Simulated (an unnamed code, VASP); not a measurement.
## Si31HO64 (V_Si-H): VASP beside the unnamed code

Aim: how closely do two programs agree when they are given the same cell, functional and k mesh? The cell is taken from a series of runs on this material, whose earlier steps may have relaxed, scaled, displaced or heated it; both programs get it as it stands.

Main program and level: unnamed code; plane waves, with VASP 6.6.1 beside it; r2SCAN.

### Step 1. The structure

The cell holds 96 atoms: 31 Si, 64 O and 1 H. Its edges and angles: a = 9.926 Å, b = 9.926 Å, c = 11.836 Å, α = 53.4°, β = 53.4°, γ = 73.2°. It derives from SiO2 (SiO2 (P4_2/mnm)). Nearest the centre at fractional (0.500, 0.500, 0.500): H96 at 0.92 Å, O84 at 1.82 Å, O45 at 1.86 Å, O47 at 1.88 Å, O82 at 1.89 Å, O86 at 1.90 Å, O88 at 1.90 Å, Si6 at 2.54 Å.

### Step 2. The unnamed code: single point, r2SCAN

The unnamed code runs on its PAW soft_1 files.

A single point takes one fixed geometry, so differences don't come from the geometry; what else differs is listed under the comparison.

input.yaml reads:

```yaml
crystal:
  checkpoint: "../qm3_M2.relax.run"
  host: checkpoint
basis:
  ecutwfc: 500
  xc_grid: 2
hamiltonian:
  xc: r2scan
  pseudopotentials: { kind: paw, paw: { folder: soft_1 } }
kpoints:
  mp_grid: { grid: [2, 2, 2], shift: [0.5, 0.5, 0.5] }
scf:
  occupations: { method: fermi_dirac, width: 0.01 }
  max_iter: 100
output:
  forces: true
  eigenvalues: true
  charged_corrections: { defect_position: [0.5, 0.5, 0.5] }
checkpoint:
  read: "../qm3_M2.relax.run"
  write: "../qm3_M2.point_neutral.run"
  compress: false
  write_wavefunctions: false
  write_every: 100000
magnetization:
  spin_polarized: true
  initial_magnetization: 1
  spin_locking: { lock_magnetization: hard }
```

Launch:

```sh
$ dft run input.yaml --threads 8 --pin off --max-ram 15073MiB --backend cpu --events-out ev --progress --plain --runs-dir out
```

Numbers of over 12 decimals in the logs are rounded to 6 here.

Log:

```text
Warning: This run holds its total moment fixed (magnetization.spin_locking.lock_magnetization: hard) and mixes its density by anderson or broyden (scf.mixing.algorithm, typed or taken by auto). Slabs with a fixed moment have converged under broyden above another state at the same moment, at the default mixing steps and at smaller ones, and under scf.lower_state_search: standard, light or off a state that such a mixer [...]
checkpoint.read: neither the saved density nor the saved orbitals are used: the state is of another total charge, and does not settle where this run's electrons and spins go. The run starts from its atoms. Which states do: the manual's quickstart, A charge series.
crystal.checkpoint: the structure is that of <dir>, a `relax` run, at its step 9: its result, under r2scan at a charge of -3 e; 96 atoms read, 1 with a starting moment; this deck's charge is 0 e; this run starts in the magnetic order that was found there; no density is read with it (checkpoint.read); crystal.structure_sha256 for this input is
Engine: dft, aarch64-unknown-linux-gnu
Pseudopotentials: kind: paw
Pseudopotential: Si, paw, valence charge 4, recommended cutoff 500 eV (meta_gga), soft_1/Si.paw
Pseudopotential: O, paw, valence charge 6, recommended cutoff 500 eV (meta_gga), soft_1/O.paw
Pseudopotential: H, paw, valence charge 1, recommended cutoff 500 eV (meta_gga), soft_1/H.paw
Functional definition: r2SCAN
  parameter k0 = 0.174
  parameter k1 = 0.065
  parameter a1 = 4.9479
  exchange = r2scan_x(k0 = k0, k1 = k1, a1 = a1)
  correlation = r2scan_c
Crystal: 96 atoms, lattice volume = 747.688 Å³
Basis set: ecut = 500 eV, 18959 PW (Γ), exchange–correlation on 150×150×180 points (8 copies of the dense FFT grid, shifted against one another)
Bands: 351, of which v1, the nominal top of the filled ones, is band 255 counted from 1 (254 counted from 0)
Symmetry: 1 space group operations
Space group: P1 (ITA 1), of the structure as read, at distance tolerance 9.1e-5 Å
Magnetic group: BNS 1.1 (UNI 1), of the structure as read, at distance tolerance 9.1e-5 Å
k-points: 4 of 8 (time reversal used)
Non-local potential: Si, projectors of the file, l = 0: 2, l = 1: 2, l = 2: 1
Non-local potential: O, projectors of the file, l = 0: 2, l = 1: 2, l = 2: 1
Non-local potential: H, projectors of the file, l = 0: 2, l = 1: 1
PAW form: soft (Blöchl's): semilocal exchange-correlation on the pseudo side does not see the compensation charge
PAW frozen core: Si, regenerated for the run's functional (the file was generated under x = pbe(κ = 0.804, μ = 0.219515), c = pbe(β = 0.066725))
PAW frozen core: O, regenerated for the run's functional (the file was generated under x = pbe(κ = 0.804, μ = 0.219515), c = pbe(β = 0.066725))
PAW one-centre angular grid: Si, 302 points (default); XC on 160 Gauss nodes
PAW one-centre angular grid: O, 302 points (default); XC on 160 Gauss nodes
PAW one-centre angular grid: H, 302 points (default); XC on 160 Gauss nodes
Initial density: superposition of atomic densities (chi_scale 0.1, normalization cell, long waves kept (reshape's long-wave potential 0.12 eV rms))
Starting moments: Σ|m| = 1 μB on 1 of 96 sites
Initial wavefunctions: pseudopotential atomic-orbital guess
Functional: x = r2scan, c = r2scan; τ floored in thin density (d = 2e-4 eV/Å³)
SCF iter   1: F=—  HF=-56330.346089 eV  |F-HF|=—  |Δ(HF+E_count)|=         —  Δρ=7.39e-2 (↑7.24e-2 ↓7.39e-2)  dr2=1.35e2  dr2_τ=4.35e0  dr2_m=3.12e-1  M=1.000 μB ∫|m|=2.108 μB  β_m=1.20  ethr=3.10e-3  ⟨swp⟩=6.6  Hψ=13262  notcnv=0  defer=419
preconditioner: auto → Resta (q_TF=auto, 2.559 Å⁻¹)  ε∞=3.2  [insulator: Δε(μ)=0.040 eV  Ē_g=20.825 eV  σ=0.010 eV  W_gap=0.76  n_scr=200 (ndim 8)  ℏωp=30.6 eV  f_vac=0.000  D(μ)=8.73/eV (n_scr^D=42)  ε∞_Penn≈3.2]
spin=Collinear: Resta preconditioning applied to the charge; magnetization (m = ρ↑ − ρ↓) channel mixes plain (no charge-response kernel on spin).
SCF iter   2: F=—  HF=-56313.740711 eV  |F-HF|=—  |Δ(HF+E_count)|=    1.66e1  Δρ=4.52e-2 (↑3.96e-2 ↓4.52e-2)  dr2=4.08e1  dr2_τ=6.34e-1  dr2_m=1.37e0  M=1.000 μB ∫|m|=1.286 μB  β_m=1.20  ethr=3.10e-3  ⟨swp⟩=3.0  Hψ=5341  notcnv=0  defer=718  κ⁻¹=1.0e0(r=1)
SCF iter   3: F=—  HF=-56312.104798 eV  |F-HF|=—  |Δ(HF+E_count)|=    1.64e0  Δρ=2.32e-2 (↑2.32e-2 ↓2.30e-2)  dr2=9.90e0  dr2_τ=1.71e-1  dr2_m=2.12e-1  M=1.000 μB ∫|m|=1.205 μB  β_m=1.20  ethr=3.10e-3  ⟨swp⟩=4.0  Hψ=4928  notcnv=0  defer=718  κ⁻¹=2.6e-1(r=2)
[...]
k-point 2 ↑: bands = [... 251 lower, 9.0133, 9.0895, 9.1553, 9.2317, 9.4871, 17.1119, 17.7621, 18.0371, ... 92 higher]
  k-point 3 ↓: bands = [... 251 lower, 9.0827, 9.1586, 9.2803, 9.3992, 9.6444, 17.1236, 17.7724, 18.0443, ... 92 higher]
```

Elapsed: 5 min, on 8 threads of Arm Neoverse V2, shared host; peak memory 11 GiB.

### Step 3. VASP: single point, r2SCAN

The same cell, functional, mesh and smearing now go to VASP, with its own data sets.

Lines of VASP's logs that name or quote its potential files are left out.

INCAR reads:

```
SYSTEM = Si31HO64
PREC = Accurate
ENCUT = 580
EDIFF = 1E-06
NELM = 200
ISMEAR = -1
SIGMA = 0.01
LREAL = Auto
ALGO = Normal
METAGGA = R2SCAN
LASPH = .TRUE.
NBANDS = 321
ISPIN = 2
MAGMOM = -0 -0 -0 -0 -0 -0 -0 0 -0 -0 -0 -0 -0 0 0 -0 -0 -0 -0 -0 -0 -0 -0 -0 -0 -0 -0 -0 -0 0 -0 0.01 0 0 0.01 0.01 0.01 0 0 0 0.02 0 0.01 0 -0.01 0.01 0.19 0.03 0 0.02 0.01 0 0.01 0.02 0.03 -0.02 0 0.02 -0.01 0.01 -0 0 -0.01 0 0.03 -0 0 0.01 0.02 0.01 0.01 0 -0 0.06 0.02 -0 -0.01 0.01 0 0.01 0.01 0.13 0.02 -0 0 0.13 0.01 -0.02 0 -0 0 0.01 0.01 0 -0 0
LORBIT = 11
LWAVE = .FALSE.
LCHARG = .FALSE.
ISIF = 2
ISYM = 0
NUPDOWN = 1
GGA_COMPAT = .FALSE.
LMIXTAU = .TRUE.
```

POSCAR reads:

```
Si31HO64
1.0
    0.0000000000      8.3695907132      5.3368094992
    8.3695907132      0.0000000000      5.3368094992
    8.3695907132      8.3695907132      0.0000000000
Si O H
31 64 1
Direct
    0.0022405031      0.0014535973      0.9983625084
    0.2495878902      0.2511222888      0.2498539862
[... 1 atom line left out ...]
    0.3789561615      0.3782975602      0.3731264501
[... 1 atom line left out ...]
    0.2617156241      0.2630571789      0.7377287919
[... 1 atom line left out ...]
    0.3793483019      0.3785471617      0.8696223827
[... 1 atom line left out ...]
    0.2507900170      0.7499263748      0.2505902529
[... 1 atom line left out ...]
    0.3736275896      0.8765778552      0.3752331047
[... 1 atom line left out ...]
    0.2509572675      0.7499775244      0.7489311878
    0.1293468650      0.6182250816      0.6263137063
[... 2 atom lines left out ...]
    0.7501908793      0.2501558977      0.2513071921
[... 1 atom line left out ...]
    0.8695377969      0.3826715249      0.3743031865
[... 1 atom line left out ...]
    0.7502737921      0.2503653473      0.7485097148
    0.6191544232      0.1310279414      0.6249312396
[... 2 atom lines left out ...]
    0.7504012835      0.7393315789      0.2555223643
    0.6233663474      0.6215091164      0.1289341931
[... 2 atom lines left out ...]
    0.6231071181      0.6215035155      0.6267100039
[... 10 atom lines left out ...]
    0.2514740532      0.2512585538      0.9026722088
[... 1 atom line left out ...]
    0.2515360583      0.2512076178      0.5949850843
    0.0286083467      0.2223290352      0.8747197256
    0.2651127029      0.4724267304      0.6314820665
    0.2223860750      0.0282258624      0.8748882400
    0.4701603400      0.2629626229      0.6340060312
[... 1 atom line left out ...]
    0.2495927876      0.7517724262      0.4022522472
[... 4 atom lines left out ...]
    0.2218887307      0.5290201988      0.3747417812
    0.4722707852      0.7788198459      0.1242593101
[... 3 atom lines left out ...]
    0.2493935892      0.7517438560      0.5968984127
[... 2 atom lines left out ...]
    0.2217971906      0.5289183805      0.8751099105
    0.4720807293      0.7789957794      0.6249287958
    0.4997191146      0.0007061521      0.1527136944
    0.7508605729      0.2499238131      0.4023440902
    0.4997159552      0.0008896609      0.3472118308
[... 1 atom line left out ...]
    0.5290783248      0.2206694165      0.3745040230
    0.7797126523      0.4714209861      0.1242865411
[... 4 atom lines left out ...]
    0.5015201531      0.9965328027      0.8493844548
    0.7510158706      0.2497247730      0.5972547071
    0.5290724786      0.2206187621      0.8763268494
    0.7798339755      0.4713669712      0.6248678465
[... 2 atom lines left out ...]
    0.5009660911      0.4997500203      0.1478913814
    0.7503134967      0.7499537625      0.4036541508
    0.5007530797      0.5007765025      0.3391888142
    0.7502454990      0.7498996800      0.0966391232
    0.5276336846      0.7301374076      0.3714385189
    0.7783543840      0.9694392207      0.1263483959
    0.7393312359      0.5322553991      0.3643664733
[... 1 atom line left out ...]
    0.5007768281      0.5009334472      0.6599642086
[... 1 atom line left out ...]
    0.5010235821      0.4998224156      0.8520092618
[... 5 atom lines left out ...]
    0.4785231205      0.6110485424      0.4555835515
```

KPOINTS reads:

```
Points of the shifted mesh
8
Reciprocal
 0.2500000000  0.2500000000  0.2500000000 1
 0.2500000000  0.2500000000  0.7500000000 1
 0.2500000000  0.7500000000  0.2500000000 1
 0.2500000000  0.7500000000  0.7500000000 1
 0.7500000000  0.2500000000  0.2500000000 1
 0.7500000000  0.2500000000  0.7500000000 1
 0.7500000000  0.7500000000  0.2500000000 1
 0.7500000000  0.7500000000  0.7500000000 1
```

PAW data sets: Si, O and H (PBE family, release 64).

Launch:

```sh
$ export OMP_NUM_THREADS=3
$ mpirun -np 1 vasp_std
```

Log:

```text
[banner, memory and clock lines left out]
running    1 mpi-ranks, on    1 nodes
[...]
Offloading initialized ...    1 GPUs detected
[...]
|                                                                             |
|               ----> ADVICE to this user running VASP <----                  |
|                                                                             |
|     You enforced a specific xc type in the INCAR file but a different       |
|     [... a line on the potential file left out ...]
|     I HOPE YOU KNOW WHAT YOU ARE DOING!                                     |
|                                                                             |

 LDA part: xc-table for (None), standard interpolation
 POSCAR, INCAR and KPOINTS ok, starting setup
[...]
entering main loop
       N       E                     dE             d eps       ncg     rms          rms(c)
DAV:   1     0.284376481869E+04    0.28438E+04   -0.31301E+05 10272   0.175E+03
DAV:   2    -0.947078361425E+03   -0.37908E+04   -0.37097E+04 11960   0.376E+02
DAV:   3    -0.114250642639E+04   -0.19543E+03   -0.19383E+03 12328   0.860E+01
DAV:   4    -0.114504489670E+04   -0.25385E+01   -0.25275E+01 12088   0.107E+01
[...]
DAV:  35    -0.923048537694E+03   -0.34127E-06   -0.56087E-05 11248   0.911E-03    0.342E-03
DAV:  36    -0.923048538129E+03   -0.43515E-06   -0.13580E-05  9088   0.564E-03    0.336E-03
DAV:  37    -0.923048538153E+03   -0.24294E-07   -0.91565E-06  6784   0.389E-03
   1 F= -.92304854E+03 E0= -.92304827E+03  d E =-.545080E-03  mag=     1.0000
```

Hardware: 1 × NVIDIA H100 80GB HBM3 (shared with other runs) with 1 MPI rank × 3 threads of AMD EPYC 7R13 (Zen 3), shared host.

OUTCAR, selected parts (step 3):

```text
  FREE ENERGIE OF THE ION-ELECTRON SYSTEM (eV)
  ---------------------------------------------------
  free  energy   TOTEN  =      -923.0485381534 eV

  energy  without entropy=     -923.0479930731  energy(sigma->0) =     -923.04826561

 magnetization (x)
# of ion       s       p       d       tot
------------------------------------------
    1       -0.000  -0.000   0.000  -0.001
    2       -0.000  -0.000   0.000  -0.000
    3       -0.000  -0.000   0.000  -0.001
    4       -0.001  -0.002   0.000  -0.003
    5       -0.000  -0.000   0.000  -0.000
    6       -0.001  -0.002   0.000  -0.004
    7       -0.000  -0.000   0.000  -0.000
    8        0.000   0.000   0.000   0.000
    9       -0.000  -0.001   0.000  -0.001
   10       -0.000  -0.001   0.000  -0.001
   11       -0.000  -0.001   0.000  -0.001
   12       -0.000  -0.000   0.000  -0.000
   13       -0.000  -0.000   0.000  -0.000
[...]
--------------------------------------------------
tot          0.008   0.880   0.000   0.888

[... 2 further parts left out ...]
[key lines of the parts left out:]
E-fermi :   7.0606
```

The run ends at a pressure of 1.60 GPa, with forces up to 0.94 eV/Å.

### Step 4. Comparison

Known differences besides the potentials themselves: VASP starts from the moments at which the unnamed code ended; VASP keeps PBE cores, the unnamed code makes them for the functional; the cutoff is 500 eV in the unnamed code and 580 eV in VASP (PREC = Accurate, projectors in real space); site moments are counted in spheres of each program's own size. Total energies have different zeros and are not compared.

Both answers:

```csv
quantity,unnamed code,VASP,difference
"total moment, fixed by the input (μB)",1.00,1.00,0.00
moment on O47 (μB),0.19,0.21,-0.02
moment on O86 (μB),0.13,0.15,-0.02
moment on O82 (μB),0.13,0.14,-0.01
moment on O74 (μB),0.06,0.06,0.00
```

Forces on 9 of the 96 atoms, those with the largest forces and the largest differences (eV/Å; atoms numbered as in POSCAR):

```csv
atom,"unnamed code x, y, z","VASP x, y, z"
Si4,"-0.455, -0.344, -0.431","-0.477, -0.362, -0.487"
Si6,"0.098, -0.099, -0.860","0.108, -0.110, -0.890"
Si15,"0.542, -0.478, 0.163","0.592, -0.515, 0.183"
Si20,"-0.601, 0.538, -0.037","-0.652, 0.585, -0.066"
Si23,"-0.647, 0.558, 0.097","-0.706, 0.608, 0.123"
Si26,"0.411, -0.434, 0.598","0.472, -0.493, 0.600"
Si27,"-0.336, -0.321, 0.484","-0.354, -0.334, 0.546"
O88,"-0.299, -0.228, -0.040","-0.357, -0.288, -0.041"
H96,"0.042, -0.018, 0.090","0.005, 0.018, -0.026"
```

The forces differ by 20 meV/Å r.m.s., which is 11.2 % of the r.m.s. force of 0.176 eV/Å (both taken over all components).

### Step 5. What came out

```json
{
 "r.m.s. force difference (single point, r2SCAN)": "20 meV/Å"
}
```

In words: The r.m.s. force difference is 20 meV/Å (single point, r2SCAN), beyond the 12 meV/Å picked in this series as the mark of a large difference. What causes the difference of the single point, r2SCAN pair stays open here. How closely two codes agree says nothing of how well the functional describes the real material.

[Lines on the potential files, build, host, timing and source positions are cut from VASP's logs without a mark.]

[Logs are printed without paths, hosts, clocks, repeated set-up lines and the standing remarks that a program may print on its own settings, such as how far it seeks lower states.]

[Hosts, paths, dates, database ids (printed as entryN), source tags and the programs' standing remarks are cut or masked in the printed files.]

[VASP runs that did not converge can be left out without a line of their own.]
